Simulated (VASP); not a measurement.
Level of theory: PBE GGA, VASP's PBE PAW potentials (set 64) (plane waves; VASP).

Input for VASP

**KPOINTS**
```
Automatic mesh
0
Gamma
9 9 9
0 0 0
```

INCAR:
```
SYSTEM = Ni3Al
PREC = Accurate; ENCUT = 500; LREAL = F
LASPH = T
EDIFF = 1E-6; NELM = 100; ALGO = Normal
LMAXMIX = 4
ISMEAR = 1; SIGMA = 0.1
GGA = PE
MAGMOM = -0.0 3*0.3
ISPIN = 2
IBRION = 2; NSW = 40; ISIF = 3
EDIFFG = -0.02; PSTRESS = 450
LWAVE = F; LCHARG = F; LORBIT = 10
```

File POSCAR:
```
Ni3Al
1
    3.3701806713    -0.0000000000     0.0000000000
    0.0000000000     3.3701806713    -0.0000000000
   -0.0000000000    -0.0000000000     3.3701806713
Al Ni
1 3
Direct
  0.0000000000   0.0000000000   0.0000000000
  0.0000000000   0.5000000000   0.5000000000
  0.5000000000   0.0000000000   0.5000000000
  0.5000000000   0.5000000000   0.0000000000
```

POTCAR, in this order: Al Ni (PBE.64 set). Program: vasp_std.

Estimate the energy per atom (σ→0), cell moment, band gap (on the k-mesh).

The energy per atom (σ→0) is -5259 meV/atom and the cell moment is 0.00 μB. The band gap (on the k-mesh) is none (metal, semimetal or under 0.01 eV) and the pressure is 45.04 GPa, as PSTRESS (in kbar) sets it.

**OSZICAR**
```
...
DAV:  14    -0.210365557753E+02    0.13228E-03   -0.19217E-04  3272   0.279E-01    0.763E-02
DAV:  15    -0.210364546555E+02    0.10112E-03   -0.27118E-04  3392   0.295E-01    0.467E-02
DAV:  16    -0.210363906952E+02    0.63960E-04   -0.71861E-04  3344   0.486E-01    0.219E-02
DAV:  17    -0.210364084980E+02   -0.17803E-04   -0.76604E-05  2932   0.115E-01    0.211E-02
DAV:  18    -0.210364072739E+02    0.12241E-05   -0.39943E-06  2656   0.397E-02    0.145E-02
DAV:  19    -0.210364061095E+02    0.11644E-05   -0.14128E-05  3076   0.762E-02    0.709E-03
DAV:  20    -0.210364069383E+02   -0.82880E-06   -0.32784E-06  2340   0.398E-02
   1 F= -.10285095E+02 E0= -.10285359E+02  d E =-.102851E+02  mag=    -0.0004
```

The compound is Ni3Al in the L1_2 structure. It was relaxed first under an external pressure of 45 GPa. With PSTRESS set, F and E0 in the last line of OSZICAR include the pressure–volume term, so they are enthalpies; the energy per atom leaves it out.
